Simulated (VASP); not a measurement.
Method: PBE GGA, VASP's PBE PAW potentials (set 64) (plane waves; VASP).

Input for VASP

**POSCAR**
```
C31NSi32
1.0
  8.7583314355   0.0000000000   0.0000000000
  0.0000000000   8.7583314355   0.0000000000
  0.0000000000   0.0000000000   8.7583314355
Si C N
32 31 1
Cart
  4.3791657178   0.0000000000   0.0000000000
  6.5687485766   2.1895828589   0.0000000000
  6.5687485766   0.0000000000   2.1895828589
  0.0000000000   0.0000000000   0.0000000000
  2.1895828589   2.1895828589   0.0000000000
  4.3791657178   4.3791657178   0.0000000000
  6.5687485766   6.5687485766   0.0000000000
  2.1895828589   0.0000000000   2.1895828589
  4.3297950034   2.2292055503   2.1749389287
  6.5634673028   4.4201897422   2.2038764558
  4.3791657178   0.0000000000   4.3791657178
  6.5714461427   2.1639647394   4.3318006613
  6.5687485766   0.0000000000   6.5687485766
  0.0000000000   4.3791657178   0.0000000000
  2.1895828589   6.5687485766   0.0000000000
  0.0000000000   2.1895828589   2.1895828589
  2.1895828589   4.3791657178   2.1895828589
  4.3791657178   6.5687485766   2.1895828589
  0.0000000000   0.0000000000   4.3791657178
  2.1895828589   2.1895828589   4.3791657178
  4.3374935768   4.3879590825   4.4019636545
  6.5687485766   6.5687485766   4.3791657178
  2.1895828589   0.0000000000   6.5687485766
  4.3791657178   2.1895828589   6.5687485766
  6.5687485766   4.3791657178   6.5687485766
  0.0000000000   6.5687485766   2.1895828589
  0.0000000000   4.3791657178   4.3791657178
  2.1895828589   6.5687485766   4.3791657178
  0.0000000000   2.1895828589   6.5687485766
  2.1895828589   4.3791657178   6.5687485766
  4.3791657178   6.5687485766   6.5687485766
  0.0000000000   6.5687485766   6.5687485766
  5.4570448092   1.0505968890   1.0833705652
  7.6180317159   3.3166487397   1.1040227108
  7.6485019510   1.0704082347   3.2352750823
  1.0947914294   1.0947914294   1.0947914294
  3.3053154588   3.3299176118   1.1050299189
  5.4536290599   5.4784414129   1.1413069277
  7.6635400061   7.6635400061   1.0947914294
  3.2647819009   1.0585144206   3.3320984363
  7.6374051451   5.4916664934   3.2772625232
  5.5062841485   1.1086471098   5.5238883947
  7.6826857186   3.2639235844   5.5010729413
  7.6635400061   1.0947914294   7.6635400061
  1.0947914294   5.4739571472   1.0947914294
  3.2843742883   7.6635400061   1.0947914294
  1.0947914294   3.2843742883   3.2843742883
  3.3222190384   5.4941976511   3.2516969537
  5.4739571472   7.6635400061   3.2843742883
  1.0947914294   1.0947914294   5.4739571472
  3.2523625869   3.2753619653   5.4892929855
  5.4285539570   5.4697181148   5.4352015306
  7.6635400061   7.6635400061   5.4739571472
  3.2843742883   1.0947914294   7.6635400061
  5.4739571472   3.2843742883   7.6635400061
  7.6635400061   5.4739571472   7.6635400061
  1.0947914294   7.6635400061   3.2843742883
  1.0947914294   5.4739571472   5.4739571472
  3.2843742883   7.6635400061   5.4739571472
  1.0947914294   3.2843742883   7.6635400061
  3.2843742883   5.4739571472   7.6635400061
  5.4739571472   7.6635400061   7.6635400061
  1.0947914294   7.6635400061   7.6635400061
  5.5168466962   3.2743810321   3.2812037723
```

**KPOINTS**
```
Automatic mesh
0
Gamma
  1 1 1
0 0 0
```

INCAR:
```
SYSTEM  =  C31NSi32
PREC  =  Normal; ENCUT  =  400; LREAL  =  Auto
LASPH  =  .TRUE.; ISYM  =  0; NELECT  =  259.0
EDIFF  =  1E-5; NELM  =  100; NELMIN  =  4
ALGO  =  Fast
ISMEAR  =  0; SIGMA  =  0.05
GGA  =  PE
ISPIN  =  2; MAGMOM  =  64*0.0156; NUPDOWN  =  1
IBRION  =  2; NSW  =  60; ISIF  =  2
EDIFFG  =  -0.03
LWAVE  =  .FALSE.; LCHARG  =  .FALSE.; LORBIT  =  10
```

POTCAR, in this order: Si C N (PBE.64 set). Program: vasp_gam.

The resulting files:

**OSZICAR**
```
...
DAV:   3    -0.515280267382E+03   -0.14242E+03   -0.14122E+03   744   0.785E+01
DAV:   4    -0.518939853566E+03   -0.36596E+01   -0.36462E+01   792   0.141E+01
DAV:   5    -0.519032413135E+03   -0.92560E-01   -0.92461E-01   800   0.217E+00    0.489E+01
RMM:   6    -0.458946799423E+03    0.60086E+02   -0.17922E+02   648   0.231E+01    0.230E+01
RMM:   7    -0.460380866630E+03   -0.14341E+01   -0.76811E+01   648   0.161E+01    0.108E+01
RMM:   8    -0.459431101971E+03    0.94976E+00   -0.84752E+00   648   0.628E+00    0.367E+00
RMM:   9    -0.459408364838E+03    0.22737E-01   -0.71771E-01   649   0.233E+00    0.142E+00
RMM:  10    -0.459342532304E+03    0.65833E-01   -0.13659E-01   655   0.790E-01    0.630E-01
RMM:  11    -0.459343865549E+03   -0.13332E-02   -0.10015E-01   658   0.531E-01    0.381E-01
RMM:  12    -0.459353868426E+03   -0.10003E-01   -0.37873E-02   648   0.367E-01    0.343E-01
RMM:  13    -0.459350670753E+03    0.31977E-02   -0.82806E-03   651   0.173E-01    0.178E-01
RMM:  14    -0.459351187959E+03   -0.51721E-03   -0.24341E-02   650   0.269E-01    0.178E-01
RMM:  15    -0.459350402486E+03    0.78547E-03   -0.24741E-03   648   0.115E-01    0.792E-02
RMM:  16    -0.459350392800E+03    0.96853E-05   -0.17132E-03   650   0.755E-02    0.292E-02
RMM:  17    -0.459350376326E+03    0.16474E-04   -0.16336E-04   650   0.306E-02    0.993E-03
RMM:  18    -0.459350376889E+03   -0.56278E-06   -0.56727E-05   553   0.144E-02
   1 F= -.45935038E+03 E0= -.45934702E+03  d E =-.459350E+03  mag=     1.0000
       N       E                     dE             d eps       ncg     rms          rms(c)
DAV:   1    -0.459694207643E+03   -0.34383E+00   -0.13966E+02   704   0.309E+01    0.380E+00
RMM:   2    -0.459773971949E+03   -0.79764E-01   -0.33701E+00   648   0.447E+00    0.158E+00
RMM:   3    -0.459736929546E+03    0.37042E-01   -0.61563E-01   652   0.176E+00    0.858E-01
RMM:   4    -0.459737161237E+03   -0.23169E-03   -0.12520E-01   660   0.752E-01    0.420E-01
RMM:   5    -0.459738130347E+03   -0.96911E-03   -0.20521E-02   674   0.333E-01    0.198E-01
RMM:   6    -0.459738549699E+03   -0.41935E-03   -0.47312E-03   673   0.154E-01    0.871E-02
RMM:   7    -0.459738612868E+03   -0.63169E-04   -0.94432E-04   692   0.684E-02    0.412E-02
RMM:   8    -0.459738631283E+03   -0.18415E-04   -0.21664E-04   669   0.345E-02    0.183E-02
RMM:   9    -0.459738636010E+03   -0.47270E-05   -0.52773E-05   541   0.173E-02
   2 F= -.45973864E+03 E0= -.45973247E+03  d E =-.388259E+00  mag=     1.0000
       N       E                     dE             d eps       ncg     rms          rms(c)
DAV:   1    -0.459906717857E+03   -0.16809E+00   -0.17593E+01   704   0.110E+01    0.121E+00
RMM:   2    -0.459912512222E+03   -0.57944E-02   -0.40467E-01   649   0.152E+00    0.557E-01
RMM:   3    -0.459908145043E+03    0.43672E-02   -0.78395E-02   654   0.607E-01    0.270E-01
RMM:   4    -0.459908545644E+03   -0.40060E-03   -0.15732E-02   665   0.263E-01    0.125E-01
RMM:   5    -0.459908651106E+03   -0.10546E-03   -0.26061E-03   672   0.116E-01    0.520E-02
RMM:   6    -0.459908702354E+03   -0.51248E-04   -0.62268E-04   678   0.540E-02    0.258E-02
RMM:   7    -0.459908710994E+03   -0.86398E-05   -0.11067E-04   652   0.237E-02    0.124E-02
RMM:   8    -0.459908713008E+03   -0.20142E-05   -0.27105E-05   416   0.121E-02
   3 F= -.45990871E+03 E0= -.45990540E+03  d E =-.558336E+00  mag=     1.0000
       N       E                     dE             d eps       ncg     rms          rms(c)
DAV:   1    -0.459955198983E+03   -0.46488E-01   -0.94489E+00   688   0.819E+00    0.959E-01
RMM:   2    -0.459975572809E+03   -0.20374E-01   -0.33598E-01   648   0.143E+00    0.474E-01
RMM:   3    -0.459974741980E+03    0.83083E-03   -0.51655E-02   656   0.534E-01    0.273E-01
RMM:   4    -0.459974310440E+03    0.43154E-03   -0.12150E-02   652   0.237E-01    0.100E-01
RMM:   5    -0.459974483749E+03   -0.17331E-03   -0.20700E-03   677   0.107E-01    0.609E-02
RMM:   6    -0.459974495197E+03   -0.11448E-04   -0.43413E-04   667   0.485E-02    0.290E-02
RMM:   7    -0.459974506287E+03   -0.11091E-04   -0.10443E-04   664   0.228E-02    0.105E-02
RMM:   8    -0.459974505954E+03    0.33362E-06   -0.26777E-05   422   0.114E-02
   4 F= -.45997451E+03 E0= -.45997346E+03  d E =-.657929E-01  mag=     1.0000
       N       E                     dE             d eps       ncg     rms          rms(c)
DAV:   1    -0.459983473483E+03   -0.89672E-02   -0.62074E-01   720   0.211E+00    0.242E-01
RMM:   2    -0.459984553737E+03   -0.10803E-02   -0.21508E-02   648   0.361E-01    0.123E-01
RMM:   3    -0.459984463772E+03    0.89965E-04   -0.34415E-03   654   0.136E-01    0.687E-02
RMM:   4    -0.459984445320E+03    0.18452E-04   -0.80770E-04   656   0.607E-02    0.258E-02
RMM:   5    -0.459984454769E+03   -0.94489E-05   -0.13152E-04   670   0.270E-02    0.142E-02
RMM:   6    -0.459984455641E+03   -0.87227E-06   -0.27309E-05   412   0.124E-02
   5 F= -.45998446E+03 E0= -.45998273E+03  d E =-.757426E-01  mag=     1.0000
       N       E                     dE             d eps       ncg     rms          rms(c)
DAV:   1    -0.459996900258E+03   -0.12445E-01   -0.12973E+00   700   0.301E+00    0.338E-01
RMM:   2    -0.459998753909E+03   -0.18537E-02   -0.36192E-02   648   0.471E-01    0.165E-01
RMM:   3    -0.459998597102E+03    0.15681E-03   -0.56736E-03   652   0.182E-01    0.854E-02
RMM:   4    -0.459998590791E+03    0.63114E-05   -0.13170E-03   658   0.798E-02    0.305E-02
RMM:   5    -0.459998604773E+03   -0.13982E-04   -0.20119E-04   678   0.336E-02    0.179E-02
RMM:   6    -0.459998607828E+03   -0.30556E-05   -0.44929E-05   494   0.155E-02
   6 F= -.45999861E+03 E0= -.45999791E+03  d E =-.141522E-01  mag=     1.0000
       N       E                     dE             d eps       ncg     rms          rms(c)
DAV:   1    -0.459998649993E+03   -0.45220E-04   -0.39579E-03   800   0.166E-01    0.185E-02
RMM:   2    -0.459998654908E+03   -0.49156E-05   -0.10539E-04   648   0.254E-02    0.931E-03
RMM:   3    -0.459998653982E+03    0.92625E-06   -0.15151E-05   389   0.953E-03    0.484E-03
RMM:   4    -0.459998653806E+03    0.17626E-06   -0.29918E-06   379   0.389E-03
   7 F= -.45999865E+03 E0= -.45999792E+03  d E =-.141982E-01  mag=     1.0000
       N       E                     dE             d eps       ncg     rms          rms(c)
DAV:   1    -0.460002403136E+03   -0.37492E-02   -0.43044E-01   658   0.176E+00    0.167E-01
RMM:   2    -0.460002603357E+03   -0.20022E-03   -0.73685E-03   648   0.212E-01    0.760E-02
RMM:   3    -0.460002559545E+03    0.43812E-04   -0.14167E-03   658   0.838E-02    0.386E-02
RMM:   4    -0.460002564417E+03   -0.48723E-05   -0.33047E-04   678   0.366E-02    0.163E-02
RMM:   5    -0.460002567566E+03   -0.31490E-05   -0.41184E-05   471   0.149E-02
   8 F= -.46000257E+03 E0= -.46000174E+03  d E =-.391376E-02  mag=     1.0000
       N       E                     dE             d eps       ncg     rms          rms(c)
DAV:   1    -0.460002694616E+03   -0.13020E-03   -0.19870E-02   784   0.377E-01    0.364E-02
RMM:   2    -0.460002706041E+03   -0.11424E-04   -0.35857E-04   648   0.469E-02    0.168E-02
RMM:   3    -0.460002704953E+03    0.10873E-05   -0.70718E-05   628   0.187E-02    0.906E-03
RMM:   4    -0.460002705044E+03   -0.90931E-07   -0.13823E-05   391   0.809E-03
   9 F= -.46000271E+03 E0= -.46000186E+03  d E =-.405124E-02  mag=     1.0000
       N       E                     dE             d eps       ncg     rms          rms(c)
DAV:   1    -0.460004163566E+03   -0.14586E-02   -0.21606E-01   652   0.125E+00    0.111E-01
RMM:   2    -0.460004298994E+03   -0.13543E-03   -0.33872E-03   648   0.145E-01    0.526E-02
RMM:   3    -0.460004283176E+03    0.15818E-04   -0.71328E-04   663   0.578E-02    0.264E-02
RMM:   4    -0.460004288602E+03   -0.54266E-05   -0.16855E-04   682   0.254E-02    0.118E-02
RMM:   5    -0.460004290241E+03   -0.16386E-05   -0.18486E-05   405   0.101E-02
  10 F= -.46000429E+03 E0= -.46000330E+03  d E =-.158520E-02  mag=     1.0000
```

### OUTCAR
```
------------------------ aborting loop because EDIFF is reached ----------------------------------------
  FORCE on cell =-STRESS in cart. coord.  units (eV):
  Direction    XX          YY          ZZ          XY          YZ          ZX
  --------------------------------------------------------------------------------------
  Total       11.6541607     11.7067364     14.1966508      0.0172444     -0.0230291      0.0039560
  in kB       27.7924899     27.9178709     33.8557435      0.0411239     -0.0549190      0.0094342
  external PRESSURE =      29.8553681 kB  Pullay stress =       0.0000000 kB
  volume of cell :      671.84
      direct lattice vectors                 reciprocal lattice vectors
     8.758331436  0.000000000  0.000000000     0.114176999  0.000000000  0.000000000
     0.000000000  8.758331436  0.000000000     0.000000000  0.114176999  0.000000000
     0.000000000  0.000000000  8.758331436     0.000000000  0.000000000  0.114176999
  FREE ENERGIE OF THE ION-ELECTRON SYSTEM (eV)
  ---------------------------------------------------
  free  energy   TOTEN  =      -460.0042902408 eV

  energy  without entropy=     -460.0023058377  energy(sigma->0) =     -460.00329804

 total charge

# of ion       s       p       d       tot
------------------------------------------
    1        0.695   0.963   0.000   1.659
    2        0.696   0.970   0.000   1.666
    3        0.696   0.970   0.000   1.666
    4        0.696   0.967   0.000   1.663
    5        0.695   0.964   0.000   1.659
    6        0.696   0.970   0.000   1.666
    7        0.695   0.963   0.000   1.659
    8        0.695   0.964   0.000   1.659
    9        0.697   0.942   0.000   1.638
   10        0.697   0.942   0.000   1.638
   11        0.696   0.970   0.000   1.666
   12        0.697   0.941   0.000   1.638
   13        0.695   0.964   0.000   1.659
   14        0.695   0.964   0.000   1.659
   15        0.696   0.967   0.000   1.663
   16        0.696   0.970   0.000   1.666
   17        0.696   0.970   0.000   1.666
   18        0.696   0.969   0.000   1.665
   19        0.695   0.964   0.000   1.659
   20        0.696   0.970   0.000   1.666
   21        0.697   0.942   0.000   1.638
   22        0.696   0.970   0.000   1.666
   23        0.696   0.967   0.000   1.663
   24        0.696   0.970   0.000   1.666
   25        0.696   0.971   0.000   1.667
   26        0.695   0.964   0.000   1.659
   27        0.696   0.970   0.000   1.666
   28        0.695   0.964   0.000   1.659
   29        0.695   0.963   0.000   1.659
   30        0.695   0.963   0.000   1.659
   31        0.695   0.963   0.000   1.659
   32        0.696   0.967   0.000   1.663
   33        0.838   1.714   0.000   2.553
   34        0.838   1.715   0.000   2.553
   35        0.834   1.728   0.000   2.562
   36        0.838   1.715   0.000   2.553
   37        0.838   1.714   0.000   2.553
   38        0.838   1.714   0.000   2.552
   39        0.838   1.715   0.000   2.552
   40        0.834   1.728   0.000   2.562
   41        0.834   1.728   0.000   2.562
   42        0.838   1.714   0.000   2.552
   43        0.838   1.714   0.000   2.553
   44        0.833   1.729   0.000   2.562
   45        0.838   1.715   0.000   2.553
   46        0.838   1.715   0.000   2.552
   47        0.842   1.702   0.000   2.544
   48        0.834   1.728   0.000   2.562
   49        0.842   1.702   0.000   2.543
   50        0.838   1.715   0.000   2.553
   51        0.838   1.714   0.000   2.553
   52        0.838   1.714   0.000   2.553
   53        0.838   1.715   0.000   2.553
   54        0.833   1.728   0.000   2.562
   55        0.842   1.702   0.000   2.544
   56        0.833   1.729   0.000   2.562
   57        0.845   1.690   0.000   2.536
   58        0.838   1.715   0.000   2.553
   59        0.838   1.715   0.000   2.553
   60        0.845   1.690   0.000   2.536
   61        0.833   1.728   0.000   2.562
   62        0.845   1.690   0.000   2.536
   63        0.842   1.701   0.000   2.543
   64        1.249   2.496   0.000   3.745
--------------------------------------------------
tot         49.494  86.473   0.000 135.966

 magnetization (x)

# of ion       s       p       d       tot
------------------------------------------
    1        0.000   0.003   0.000   0.003
    2        0.000   0.004   0.000   0.004
    3        0.000   0.003   0.000   0.003
    4        0.000   0.003   0.000   0.003
    5        0.000   0.003   0.000   0.003
    6        0.000   0.004   0.000   0.004
    7        0.000   0.003   0.000   0.003
    8        0.000   0.004   0.000   0.004
    9        0.000   0.004   0.000   0.004
   10        0.000   0.004   0.000   0.004
   11        0.000   0.003   0.000   0.003
   12        0.000   0.004   0.000   0.004
   13        0.000   0.003   0.000   0.003
   14        0.000   0.003   0.000   0.003
   15        0.000   0.003   0.000   0.003
   16        0.000   0.003   0.000   0.003
   17        0.000   0.003   0.000   0.003
...
```
(Selected blocks of OUTCAR.)

File CONTCAR:
```
C31NSi32
   1.00000000000000
     8.7583314355000006    0.0000000000000000    0.0000000000000000
     0.0000000000000000    8.7583314355000006    0.0000000000000000
     0.0000000000000000    0.0000000000000000    8.7583314355000006
  Si              C               N
    32    31     1
Direct
     0.4984042767750690    0.0013103488847978    0.0001894779875003
     0.7505611568728995    0.2491468293544191    0.9997860769271860
     0.7508105229029833    0.0006134623871570    0.2497255212072984
     0.9990506214863298    0.0011342584408276    0.0001680312072494
     0.2512109587642162    0.2490255592845904    0.0003538216414196
     0.4987729816079767    0.5013507299258287    0.9998738263898834
     0.7511295629424987    0.7487034122803058    0.0001149854836773
     0.2510405229120734    0.0015474280304241    0.2498888498981473
     0.4963315416831739    0.2466045261474177    0.2478370320470449
     0.7529116952102024    0.5035723570658321    0.2479356145422205
     0.4987431735076261    0.0009053826224974    0.5003597922055439
     0.7533151846771740    0.2465765209513306    0.5023270277213794
     0.7511743750392792    0.0014176467197178    0.7499901786301827
     0.9980962807828270    0.5013106277331958    0.0003130620974411
     0.2505376463830981    0.7491591546752125    0.0001430158413597
     0.9990895909190511    0.2491505036909105    0.2498215107397261
     0.2502535952101255    0.5012460791777149    0.2498283881095586
     0.4985108958909466    0.7497316575337400    0.2500993450830157
     0.9983692715507287    0.0011371556162255    0.5001649317726943
     0.2500300526491632    0.2489782432998127    0.5002398504358392
     0.4960999255932908    0.5032758285132520    0.5023668244287259
     0.7506677573491612    0.7494629054381535    0.5002416541969821
     0.2506855885462782    0.0009631575868217    0.7499547843903401
     0.4987184567474180    0.2491313411887055    0.7504519025187193
     0.7508011251098757    0.5008156578827018    0.7501673165066167
     0.9984058309960298    0.7487916597332949    0.2497823149553272
     0.9992609039941477    0.5012664101759201    0.5001357954942168
     0.2511114214554716    0.7488641863170543    0.5004423070602058
     0.9984182846321301    0.2486557370225083    0.7499139221762489
     0.2509869223215839    0.5012410807161822    0.7499578260444179
     0.4985777215861749    0.7485643365565475    0.7497562943224306
     0.9988482465964833    0.7490897280237439    0.7499469536494944
     0.6250955351967592    0.1261837453560284    0.1260804129731015
     0.8732444345401831    0.3746796622471899    0.1262903059382305
     0.8737863104588298    0.1260114996984935    0.3743115068238372
     0.1249748357955744    0.1254250977978575    0.1251800905818886
     0.3760159556821304    0.3757054626970788    0.1262319458312746
     0.6242509624915679    0.6242212892495487    0.1263128367290920
     0.8747493830339916    0.8750334826530004    0.1249716219399459
     0.3757069638415615    0.1262698450876237    0.3757400424470452
     0.8735937291309324    0.6241023056232645    0.3757124066300748
     0.6244226654861524    0.1262953761710858    0.6241233067974420
     0.8738030275627737    0.3754572231892842    0.6237796073807930
     0.8746499333127372    0.1252094292670780    0.8753950039846358
     0.1244224527280751    0.6249305635011009    0.1250209978259637
     0.3746841670062420    0.8752933886162938    0.1251747669741083
     0.1246667767961687    0.3751389260153303    0.3749188684650237
     0.3756139344805277    0.6240428336224364    0.3745645280401220
     0.6247189280914559    0.8753280575879819    0.3751486125956721
     0.1244397278811941    0.1249732539773716    0.6249796060993328
     0.3757007671500606    0.3744520613700202    0.6239736284821237
     0.6252253010834466    0.6236125902697618    0.6238278001229504
     0.8745266824491456    0.8750688028602014    0.6250684155950913
     0.3748476429689977    0.1251888482195532    0.8749366440308648
     0.6246586994482280    0.3752423726906034    0.8750853934069367
     0.8746208258318872    0.6248567950561409    0.8746744861587445
     0.1248257857107894    0.8750530046714148    0.3749955540013457
     0.1249146763940462    0.6249912212226123    0.6250870410199043
     0.3750618243560497    0.8750337584448162    0.6250421396197045
     0.1245835999779486    0.3750838173038780    0.8752276917513695
     0.3747801413335557    0.6250304826216107    0.8752191633077075
     0.6247860035973676    0.8750130774762800    0.8749278962070155
     0.1247532200249933    0.8750483403069230    0.8749954986447094
     0.6245200134611407    0.3749174721512891    0.3751699438818500
```

At this cut-off the stress carries a Pulay error, which pulls relaxed volumes low. The cell is charged, with a uniform compensating background. The supercell is sampled at Γ alone, which is coarse: total energies, pressure and levels can be off, energies of defects by several tenths of an eV.

The cell is a supercell with a defect, built from SiC (zinc blende): N_C (nitrogen on a carbon site), charge -2. Nitrogen is a shallow donor here, so the surplus electrons fill conduction-band states spread over the whole cell. This is not a bound charge state of the defect, and its energy and pressure reflect the filled conduction band.
